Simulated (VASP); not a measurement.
Consider the following.

```yaml
crystal:
  lattice:
    - [2.19221, -3.79702, 0.00000]
    - [2.19221, 3.79702, 0.00000]
    - [0.00000, 0.00000, 7.13745]
  atoms:
    - { symbol: Cd, position: [0.66667, 0.33333, 0.50010] }
    - { symbol: Cd, position: [0.33333, 0.66667, 0.00010] }
    - { symbol: Se, position: [0.64033, 0.35967, 0.87590] }
    - { symbol: Se, position: [0.33333, 0.66667, 0.37590] }
```

Level of theory: PBE GGA, VASP's PBE PAW potentials (set 64) (plane waves; VASP). Run with 480 eV cut-off, 6×6×4 Γ-centred mesh, Gaussian smearing of 0.050 eV, potentials Cd Se.

**Question.** Give the force on each atom (eV/Å).

**Answer.** 
| atom | Fx | Fy | Fz |
|---|---|---|---|
| Cd1 | 0.000 | 0.025 | 0.007 |
| Cd2 | 0.000 | 1.151 | 0.168 |
| Se3 | 0.000 | -1.262 | -0.196 |
| Se4 | 0.000 | 0.086 | 0.021 |

**Question.** Give the stress tensor in GPa (positive for a compressed cell).

**Answer.** 
```
-0.97   0.00   0.00
 0.00   2.60   1.22
 0.00   1.22   0.58
```
The pressure is its mean diagonal, 0.74 GPa.

The compound is CdSe in the wurtzite structure. This cell was strained or had an atom moved on purpose.
